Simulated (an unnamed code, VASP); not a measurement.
# C ((12,0) C nanotube): VASP beside the unnamed code, part 2 of 2

Wanted: the spread between two codes on one cell, functional and k mesh. The structure shown is the start of the unnamed-code relaxation below; VASP solves that cell, so the two are compared at the walk's first step.

VASP 6.6.1 and the unnamed code.

So far: The starting structure; the unnamed code: relaxation, PBE.

## (3) VASP: single point, PBE, start cell

Level of this step: PBE; plane waves and PAW (C) (VASP).

The same cell, functional, mesh and smearing now go to VASP, with its own data sets.

Lines of VASP's logs that name or quote its potential files are left out.

INCAR

```
SYSTEM = C
PREC = Accurate
ENCUT = 520
EDIFF = 1E-06
NELM = 120
ISMEAR = -1
SIGMA = 0.05
LREAL = Auto
ALGO = Normal
GGA = PE
NBANDS = 136
LORBIT = 11
LWAVE = .FALSE.
LCHARG = .FALSE.
ISIF = 2
LASPH = .TRUE.
GGA_COMPAT = .FALSE.
KPAR = 8
```

POSCAR

```
C
1.0
   16.1950000000      0.0000000000      0.0000000000
    0.0000000000     16.1950000000      0.0000000000
    0.0000000000      0.0000000000      4.2600000000
C
48
Direct
    0.2099413399      0.4999890090      0.0000000000
    0.2488003396      0.6450128436      0.0000000000
    0.2488003396      0.3549651744      0.0000000000
    0.3549651744      0.7511776783      0.0000000000
    0.3549651744      0.2488003396      0.0000000000
    0.4999890090      0.7900366780      0.0000000000
    0.4999890090      0.2099413399      0.0000000000
    0.6450128436      0.7511776783      0.0000000000
    0.6450128436      0.2488003396      0.0000000000
    0.7511776783      0.6450128436      0.0000000000
    0.7511776783      0.3549651744      0.0000000000
    0.7900366780      0.4999890090      0.0000000000
    0.2099413399      0.4999890090      0.3333333333
    0.2488003396      0.6450128436      0.3333333333
    0.2488003396      0.3549651744      0.3333333333
    0.3549651744      0.7511776783      0.3333333333
    0.3549651744      0.2488003396      0.3333333333
    0.4999890090      0.7900366780      0.3333333333
    0.4999890090      0.2099413399      0.3333333333
    0.6450128436      0.7511776783      0.3333333333
    0.6450128436      0.2488003396      0.3333333333
    0.7511776783      0.6450128436      0.3333333333
    0.7511776783      0.3549651744      0.3333333333
    0.7900366780      0.4999890090      0.3333333333
    0.2198244520      0.5750588762      0.5000000000
    0.2198244520      0.4249191418      0.5000000000
    0.2948943193      0.7050836987      0.5000000000
    0.2948943193      0.2948943193      0.5000000000
    0.4249191418      0.7801535660      0.5000000000
    0.4249191418      0.2198244520      0.5000000000
    0.5750588762      0.7801535660      0.5000000000
    0.5750588762      0.2198244520      0.5000000000
    0.7050836987      0.7050836987      0.5000000000
    0.7050836987      0.2948943193      0.5000000000
    0.7801535660      0.5750588762      0.5000000000
    0.7801535660      0.4249191418      0.5000000000
    0.2198244520      0.5750588762      0.8333333333
    0.2198244520      0.4249191418      0.8333333333
    0.2948943193      0.7050836987      0.8333333333
    0.2948943193      0.2948943193      0.8333333333
    0.4249191418      0.7801535660      0.8333333333
    0.4249191418      0.2198244520      0.8333333333
    0.5750588762      0.7801535660      0.8333333333
    0.5750588762      0.2198244520      0.8333333333
    0.7050836987      0.7050836987      0.8333333333
    0.7050836987      0.2948943193      0.8333333333
    0.7801535660      0.5750588762      0.8333333333
    0.7801535660      0.4249191418      0.8333333333
```

KPOINTS

```
Automatic mesh
0
Gamma
1 1 19
0 0 0
```

PAW data sets: C (PBE family, release 64).

Started as:

```
$ mpirun -np 8 vasp_std
```

Numbers of over 12 decimals in the logs are rounded to 6 here.

The log of the run:

```text
[banner, memory and clock lines left out]
running    8 mpi-ranks, on    1 nodes
[...]
|                                                                             |
|           W    W    AA    RRRRR   N    N  II  N    N   GGGG   !!!           |
|           W    W   A  A   R    R  NN   N  II  NN   N  G    G  !!!           |
|           W    W  A    A  R    R  N N  N  II  N N  N  G       !!!           |
|           W WW W  AAAAAA  RRRRR   N  N N  II  N  N N  G  GGG   !            |
|           WW  WW  A    A  R   R   N   NN  II  N   NN  G    G                |
|           W    W  A    A  R    R  N    N  II  N    N   GGGG   !!!           |
|                                                                             |
|     For optimal performance we recommend to set                             |
|       NCORE = 2 up to number-of-cores-per-socket                            |
|     NCORE specifies how many cores store one orbital (NPAR=cpu/NCORE).      |
|     This setting can greatly improve the performance of VASP for DFT.       |
|     The default, NCORE=1 might be grossly inefficient on modern             |
|     multi-core architectures or massively parallel machines. Do your        |
|     Unfortunately you need to use the default for GW and RPA                |
|     calculations (for HF NCORE is supported but not extensively tested      |
|     yet).                                                                   |
|                                                                             |

 LDA part: xc-table for (Slater+PW92), standard interpolation
 POSCAR, INCAR and KPOINTS ok, starting setup
[...]
entering main loop
       N       E                     dE             d eps       ncg     rms          rms(c)
DAV:   1     0.145369154975E+04    0.14537E+04   -0.81788E+04  2832   0.116E+03
DAV:   2    -0.251813727503E+03   -0.17055E+04   -0.16207E+04  3800   0.285E+02
DAV:   3    -0.463669907780E+03   -0.21186E+03   -0.21009E+03  3344   0.101E+02
DAV:   4    -0.469917377993E+03   -0.62475E+01   -0.62209E+01  3512   0.205E+01
[...]
DAV:  19    -0.438430935866E+03   -0.13435E-04   -0.20159E-06  2408   0.213E-03    0.744E-04
DAV:  20    -0.438430937287E+03   -0.14213E-05   -0.20083E-07  2024   0.970E-04    0.320E-04
DAV:  21    -0.438430938135E+03   -0.84807E-06   -0.73685E-08  1880   0.539E-04
   1 F= -.43843094E+03 E0= -.43842408E+03  d E =-.137235E-01
```

Parts of OUTCAR (step 3):

```text
  Total       13.4724854     13.4724854     13.5666977     -0.0000000      0.0000000      0.0000000
  in kB       19.3190960     19.3190960     19.4541933     -0.0000000      0.0000000      0.0000000
  external PRESSURE =      19.3641285 kB  Pullay stress =       0.0000000 kB

 POSITION                                       TOTAL-FORCE (eV/Angst)
 -----------------------------------------------------------------------------------
      3.40000      8.09732      0.00000        -0.114616     -0.000000      0.156825
      4.02932     10.44598      0.00000        -0.104537      0.068381      0.152361
      4.02932      5.74866      0.00000        -0.104537     -0.068381      0.152361
      5.74866     12.16532      0.00000        -0.068381      0.104537      0.152361
      5.74866      4.02932      0.00000        -0.068381     -0.104537      0.152361
      8.09732     12.79464      0.00000         0.000000      0.114616      0.156825
      8.09732      3.40000      0.00000         0.000000     -0.114616      0.156825
     10.44598     12.16532      0.00000         0.068381      0.104537      0.152361
     10.44598      4.02932      0.00000         0.068381     -0.104537      0.152361
     12.16532     10.44598      0.00000         0.104537      0.068381      0.152361
     12.16532      5.74866      0.00000         0.104537     -0.068381      0.152361
     12.79464      8.09732      0.00000         0.114616     -0.000000      0.156825
      3.40000      8.09732      1.42000        -0.114616     -0.000000     -0.156825
      4.02932     10.44598      1.42000        -0.104537      0.068381     -0.152361
[...]
-----------------------------------------------------------------------------------
    total drift:                               -0.000003     -0.000003      0.000175

  FREE ENERGIE OF THE ION-ELECTRON SYSTEM (eV)
  ---------------------------------------------------
  free  energy   TOTEN  =      -438.4309381353 eV

  energy  without entropy=     -438.4172146504  energy(sigma->0) =     -438.42407639

[... 3 further parts left out ...]
[key lines of the parts left out:]
E-fermi :  -0.7850
```

## (4) Differences

Known differences besides the potentials themselves: the cutoff is 420 eV in the unnamed code and 520 eV in VASP (PREC = Accurate, projectors in real space). Total energies have different zeros and are not compared.

Forces on 7 of the 48 atoms, those with the largest forces and the largest differences (eV/Å; atoms numbered as in POSCAR):

```csv
atom,"unnamed code x, y, z","VASP x, y, z"
C2,"-0.097, 0.056, 0.149","-0.105, 0.068, 0.152"
C3,"-0.097, -0.056, 0.149","-0.105, -0.068, 0.152"
C4,"-0.056, 0.097, 0.149","-0.068, 0.105, 0.152"
C5,"-0.056, -0.097, 0.149","-0.068, -0.105, 0.152"
C8,"0.056, 0.097, 0.149","0.068, 0.105, 0.152"
C10,"0.097, 0.056, 0.149","0.105, 0.068, 0.152"
C11,"0.097, -0.056, 0.149","0.105, -0.068, 0.152"
```

The forces differ by 6.2 meV/Å r.m.s., which is 5.5 % of the r.m.s. force of 0.112 eV/Å (both taken over all components).

## (5) What came out

| Item | Value |
| --- | --- |
| r.m.s. force difference (single point, PBE, start cell) | 6.2 meV/Å |

The r.m.s. force difference is 6.2 meV/Å (single point, PBE, start cell), within the 12 meV/Å picked in this series as the mark of a large difference. VASP runs on this material, other cells and data sets included, that failed, so that no pair exists: single point, PBE (timeout). Such differences can come from data sets, numerical settings and the points named under the comparisons, not from the functional's error against experiment.

[Lines on the potential files, build, host, timing and source positions are cut from VASP's logs without a mark.]

[Logs are printed without paths, hosts, clocks, repeated set-up lines and the standing remarks that a program may print on its own settings, such as how far it seeks lower states.]

[Hosts, paths, dates, database ids (printed as entryN), source tags and the programs' standing remarks are cut or masked in the printed files.]

[VASP runs that did not converge can be left out without a line of their own.]
